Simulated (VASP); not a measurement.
A convergence study with VASP on ZnF₂ (rutile): a few settings are varied, all else stays as given below, so the limit is that of these other settings. The cell's lengths are 1 % over those of the tabulated start and one atom is moved, so it is off equilibrium.

```
CELL_PARAMETERS angstrom
      4.74700     0.00000     0.00000
      0.00000     4.74700     0.00000
      0.00000     0.00000     3.16130
ATOMIC_POSITIONS crystal
  Zn 0.00000 0.00000 0.00000
  Zn 0.50000 0.50000 0.50000
  F  0.30300 0.30300 0.00000
  F  0.80300 0.19700 0.50000
  F  0.19700 0.80300 0.50000
  F  0.70977 0.69700 0.00000
```

All values below come from PBE GGA, VASP's PBE PAW potentials (set 64) (plane waves; VASP). The last row used: ADDGRID = .TRUE., 600 eV cut-off, 5×5×8 Γ-centred mesh, Gaussian smearing of 0.050 eV, potentials Zn F.

Gaps are read on the run's mesh, which can miss a band edge.

```
setting                                         E (eV/atom)  pressure (GPa)  largest force (eV/Å)  gap on the mesh (eV)  plane waves
----------------------------------------------  -----------  --------------  --------------------  --------------------  -----------
ADDGRID = unset, ENCUT = 300, PREC = Low            -3.9838          -68.49                 0.604                 3.383          858
ADDGRID = unset, ENCUT = 300, PREC = Normal         -3.9803          -68.85                 0.632                 3.378          858
ADDGRID = .TRUE., ENCUT = 300, PREC = Normal        -3.9800          -68.83                 0.632                 3.378          858
ADDGRID = .TRUE., ENCUT = 300, PREC = Accurate      -3.9663          -69.18                 0.581                 3.372          858
ADDGRID = unset, ENCUT = 400, PREC = Low            -3.8855           -6.81                 0.473                 3.409         1308
ADDGRID = unset, ENCUT = 400, PREC = Normal         -3.8815             [?]                   [?]                 3.407         1308
ADDGRID = .TRUE., ENCUT = 400, PREC = Normal        -3.8815           -7.04                 0.491                 3.407         1308
ADDGRID = .TRUE., ENCUT = 400, PREC = Accurate      -3.8798           -7.19                 0.491                 3.406         1308
ADDGRID = unset, ENCUT = 500, PREC = Low            -3.8720            3.19                 0.478                 3.400         1835
ADDGRID = unset, ENCUT = 500, PREC = Normal         -3.8679            2.92                 0.499                 3.398         1835
ADDGRID = .TRUE., ENCUT = 500, PREC = Normal        -3.8678            2.91                 0.500                 3.397         1835
ADDGRID = .TRUE., ENCUT = 500, PREC = Accurate      -3.8678            2.91                 0.499                 3.397         1835
ADDGRID = unset, ENCUT = 600, PREC = Low            -3.8733            3.31                 0.477                 3.401         2395
ADDGRID = unset, ENCUT = 600, PREC = Normal         -3.8692            3.03                 0.498                 3.398         2395
ADDGRID = .TRUE., ENCUT = 600, PREC = Normal        -3.8691            3.03                 0.499                 3.398         2395
ADDGRID = .TRUE., ENCUT = 600, PREC = Accurate      -3.8691             [?]                 0.499                 3.398         2395
```

Some entries are withheld; supply them.

- ADDGRID = unset, ENCUT = 400, PREC = Normal, pressure (GPa): -6.99
- ADDGRID = unset, ENCUT = 400, PREC = Normal, largest force (eV/Å): 0.494
- ADDGRID = .TRUE., ENCUT = 600, PREC = Accurate, pressure (GPa): 3.04

Left out are rungs that failed or repeat a setting and relaxations that didn't move; long series are thinned to 24 rows.

The compound is ZnF2 in the rutile structure. The cell was not relaxed at this level, it is distorted from the ideal structure.
